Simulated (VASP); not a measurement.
Data:

```yaml
crystal:
  lattice:
    - [3.92887, 0.00000, 0.00000]
    - [0.00000, 4.03293, 0.00000]
    - [0.00000, 0.00000, 4.07772]
  atoms:
    - { symbol: Tl, position: [0.00000, 0.00000, 0.00000] }
    - { symbol: Br, position: [0.50683, 0.50000, 0.50000] }
```

Method: PBE GGA, VASP's PBE PAW potentials (set 64) (plane waves; VASP). Settings: 400 eV cut-off, 6×6×6 Γ-centred mesh, Gaussian smearing of 0.050 eV, potentials Tl_d Br.

**Question.** What does the run give for the energy per atom (σ→0)?

**Answer.** 
```json
{
 "energy per atom (σ→0)": "-2769 meV/atom"
}
```

Total energies compare only between runs with the same potentials, cut-off and functional.

The compound is TlBr in the CsCl type structure. The cell was not relaxed at this level, atoms are displaced from their ideal sites.
